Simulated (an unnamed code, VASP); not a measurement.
# Cross-check of Si10H (H-terminated Si(111)) between VASP and the unnamed code, part 3 of 3

Aim: how closely do two programs agree when they are given the same cell, functional and k mesh?  The structure shown is the end of the VASP relaxation below.

VASP 6.6.1 and the unnamed code.

So far: Set-up; VASP: relaxation, PBE; the unnamed code: single point, PBE; Differences; the unnamed code: band structure, PBE.

**6. VASP: band structure, PBE**

Level of this step: PBE; plane waves and PAW (Si, H) (VASP).

The same cell, functional, mesh and smearing now go to VASP, with its own data sets and cutoff.

INCAR

```
SYSTEM = Si10H
PREC = Normal
ENCUT = 320
EDIFF = 1E-06
NELM = 120
ISMEAR = 0
SIGMA = 0.03
LREAL = Auto
ALGO = Fast
GGA = PE
NBANDS = 63
LORBIT = 11
LWAVE = .FALSE.
LCHARG = .TRUE.
KPAR = 4
IDIPOL = 3
LDIPOL = .TRUE.
DIPOL = 0.5 0.5 0.5
LVHAR = .TRUE.
LVACPOTAV = .TRUE.
NEDOS = 1500
```

POSCAR

```
Si10H
1.0
    3.8669468306      0.0000000000      0.0000000000
    1.9334734153      3.3488741904      0.0000000000
    0.0000000000      0.0000000000     48.1454770087
Si H
20 2
Direct
    0.6666666700      0.6666666700      0.1971358404
    0.0000000000      0.0000000000      0.2130217003
    0.0000000000      0.0000000000      0.2622332925
    0.3333333300      0.3333333300      0.2786434692
    0.3333333300      0.3333333300      0.3278688289
    0.6666666700      0.6666666700      0.3442319979
    0.6666666700      0.6666666700      0.3934418841
    0.0000000000      0.0000000000      0.4098386964
    0.0000000000      0.0000000000      0.4590031846
    0.3333333300      0.3333333300      0.4754324057
    0.3333333300      0.3333333300      0.5245675943
    0.6666666700      0.6666666700      0.5409968154
    0.6666666700      0.6666666700      0.5901613036
    0.0000000000      0.0000000000      0.6065581159
    0.0000000000      0.0000000000      0.6557680021
    0.3333333300      0.3333333300      0.6721311711
    0.3333333300      0.3333333300      0.7213565308
    0.6666666700      0.6666666700      0.7377667075
    0.6666666700      0.6666666700      0.7869782997
    0.0000000000      0.0000000000      0.8028641596
    0.6666666700      0.6666666700      0.1658488446
    0.0000000000      0.0000000000      0.8341511554
```

KPOINTS

```
Automatic mesh
0
Gamma
9 9 1
0 0 0
```

KPOINTS_OPT

```
Line mode
14
Line-mode
Reciprocal
  0.00000000   0.00000000   0.00000000 GAMMA
  0.00000000  -0.50000000   0.00000000 M

  0.00000000  -0.50000000   0.00000000 M
  0.33333333  -0.33333333   0.00000000 K

  0.33333333  -0.33333333   0.00000000 K
  0.00000000   0.00000000   0.00000000 GAMMA
```

PAW data sets: Si and H (PBE family, release 64).

Launch:

```console
$ mpirun -np 4 vasp_std
```

Numbers of over 12 decimals in the logs are rounded to 6 here.

Log:

```text
[... set-up lines as in an earlier step ...]
 entering main loop
       N       E                     dE             d eps       ncg     rms          rms(c)
DAV:   1     0.204037734496E+03    0.20404E+03   -0.22344E+04  1512   0.697E+02
DAV:   2    -0.961844109175E+02   -0.30022E+03   -0.28254E+03  1958   0.150E+02
DAV:   3    -0.116508694213E+03   -0.20324E+02   -0.19953E+02  1842   0.372E+01
DAV:   4    -0.117317839120E+03   -0.80914E+00   -0.80516E+00  2320   0.833E+00
[...]
RMM:  25    -0.115056065920E+03    0.24062E-05   -0.16992E-06  1241   0.310E-03    0.732E-02
RMM:  26    -0.115056064859E+03    0.10608E-05   -0.27177E-06  1445   0.352E-03    0.493E-02
RMM:  27    -0.115056064007E+03    0.85267E-06   -0.27291E-06  1492   0.365E-03
 -----------------------------------------------------------------------------
|                                                                             |
|           W    W    AA    RRRRR   N    N  II  N    N   GGGG   !!!           |
|           W    W   A  A   R    R  NN   N  II  NN   N  G    G  !!!           |
[...]
-----------------------------------------------------------------------------

   1 F= -.11505606E+03 E0= -.11505606E+03  d E =-.101741E-10
 Start KPOINTS_OPT (optional k-point list driver)
k-point batch [1-12\42]
       N       E                     dE             ncg
DAV:   1     0.147057342704E+04   -0.67029E+04     1552
DAV:   2    -0.209836329323E+04   -0.35689E+04     1926
DAV:   3    -0.240085606885E+04   -0.30249E+03     1920
DAV:   4    -0.241345018909E+04   -0.12594E+02     2240
[...]
DAV:   8    -0.241382942871E+04   -0.20557E-04     2016
DAV:   9    -0.241382942992E+04   -0.12009E-05     1544
DAV:  10    -0.241382943003E+04   -0.11928E-06     1320
[...]
k-point batch [37-42\42]
       N       E                     dE             ncg
DAV:   1     0.101831391368E+05   -0.16088E+03      772
DAV:   2     0.832500696778E+04   -0.18581E+04     1011
DAV:   3     0.816853822540E+04   -0.15647E+03      969
DAV:   4     0.816068062931E+04   -0.78576E+01     1208
DAV:   5     0.816050867409E+04   -0.17196E+00     1049
DAV:   6     0.816049949268E+04   -0.91814E-02     1264
DAV:   7     0.816049932054E+04   -0.17214E-03     1041
DAV:   8     0.816049931007E+04   -0.10470E-04     1056
DAV:   9     0.816049930954E+04   -0.53457E-06      785
```

Hardware: 4 MPI ranks of Intel Xeon 6975P-C (Granite Rapids), shared host.

Parts of OUTCAR (step 6):

```text
  Total       -0.5068020     -0.5068020     -0.8724491     -0.0000000     -0.0000000     -0.0000000
  in kB       -1.3023460     -1.3023460     -2.2419615     -0.0000000     -0.0000000     -0.0000000
  external PRESSURE =      -1.6155511 kB  Pullay stress =       0.0000000 kB

 POSITION                                       TOTAL-FORCE (eV/Angst)
 -----------------------------------------------------------------------------------
      3.86695      2.23258      9.49120        -0.000000     -0.000000      0.026067
      0.00000      0.00000     10.25603         0.000000     -0.000000      0.003408
      0.00000      0.00000     12.62535        -0.000000      0.000000     -0.012307
      1.93347      1.11629     13.41542        -0.000000      0.000000     -0.013242
      1.93347      1.11629     15.78540        -0.000000      0.000000     -0.003609
      3.86695      2.23258     16.57321        -0.000000     -0.000000     -0.002013
      3.86695      2.23258     18.94245        -0.000000      0.000000      0.001207
      0.00000      0.00000     19.73188         0.000000     -0.000000      0.002941
      0.00000      0.00000     22.09893         0.000000      0.000000      0.002589
      1.93347      1.11629     22.88992         0.000000      0.000000      0.001804
      1.93347      1.11629     25.25556        -0.000000      0.000000     -0.001804
      3.86695      2.23258     26.04655        -0.000000      0.000000     -0.002589
      3.86695      2.23258     28.41360        -0.000000      0.000000     -0.002941
      0.00000      0.00000     29.20303        -0.000000     -0.000000     -0.001207
[...]
-----------------------------------------------------------------------------------
    total drift:                               -0.000002     -0.000001     -0.000010

  FREE ENERGIE OF THE ION-ELECTRON SYSTEM (eV)
  ---------------------------------------------------
  free  energy   TOTEN  =      -115.0560640066 eV

  energy  without entropy=     -115.0560640066  energy(sigma->0) =     -115.05606401

[... 2 parts as in an earlier step ...]

[... 1 further part left out ...]
[key lines of the parts left out:]
E-fermi :   2.2276
```

**7. Side by side**

The two programs side by side:

```csv
quantity,unnamed code,VASP,difference
gap over the path points (eV),0.731,0.735,-0.004
```

Levels at points of the path, from each program's valence-band top (eV; 4 filled, then empty):

```csv
k (reciprocal lattice),unnamed code,VASP
0.000 0.000 0.000,-0.10 -0.10 0.00 0.00 1.51 1.56 1.65,-0.10 -0.10 0.00 0.00 1.52 1.57 1.65
0.000 -0.038 0.000,-0.18 -0.14 -0.12 -0.02 1.66 1.71 1.79,-0.18 -0.14 -0.12 -0.02 1.67 1.71 1.80
0.000 -0.077 0.000,-0.33 -0.25 -0.18 -0.08 1.98 2.02 2.10,-0.33 -0.25 -0.18 -0.08 1.98 2.03 2.11
0.000 -0.154 0.000,-0.58 -0.45 -0.42 -0.30 1.84 2.00 2.12,-0.58 -0.45 -0.42 -0.30 1.85 2.01 2.12
0.000 -0.192 0.000,-0.74 -0.58 -0.56 -0.45 1.58 1.75 1.88,-0.74 -0.58 -0.56 -0.44 1.58 1.75 1.88
0.000 -0.269 0.000,-1.05 -0.87 -0.86 -0.74 1.12 1.30 1.44,-1.05 -0.86 -0.86 -0.74 1.13 1.31 1.45
0.000 -0.308 0.000,-1.18 -1.00 -0.99 -0.87 0.95 1.13 1.28,-1.18 -1.00 -0.99 -0.87 0.96 1.14 1.28
0.000 -0.346 0.000,-1.30 -1.11 -1.10 -0.98 0.83 1.01 1.16,-1.30 -1.11 -1.10 -0.98 0.83 1.01 1.16
0.000 -0.423 0.000,-1.46 -1.27 -1.25 -1.14 0.73 0.88 1.03,-1.46 -1.27 -1.25 -1.14 0.73 0.89 1.04
0.000 -0.462 0.000,-1.50 -1.31 -1.29 -1.18 0.76 0.87 1.02,-1.50 -1.31 -1.29 -1.18 0.76 0.88 1.02
```

At this near-relaxed geometry the largest component of a force difference is 30 meV/Å. Among the levels compared (up to four filled and three empty ones at each point), filled levels agree within 1 meV and empty ones within 6 meV.

**8. What came out**

- difference in gap on the k mesh (single point, PBE): -0.0044 eV
- r.m.s. force difference (single point, PBE): 11 meV/Å
- difference in gap over the path points (band structure, PBE): -0.0044 eV
- r.m.s. force difference (band structure, PBE): 11 meV/Å

In words: The r.m.s. force difference is 11 meV/Å (band structure, PBE), within the 12 meV/Å picked in this series as the mark of a large difference. How closely two codes agree says nothing of how well the functional describes the real material.

[Lines on the potential files, build, host, timing and source positions are cut from VASP's logs without a mark.]

[Logs are printed without paths, hosts, clocks, repeated set-up lines and the standing remarks that a program may print on its own settings, such as how far it seeks lower states.]

[Hosts, paths, dates, database ids (printed as entryN), source tags and the programs' standing remarks are cut or masked in the printed files.]
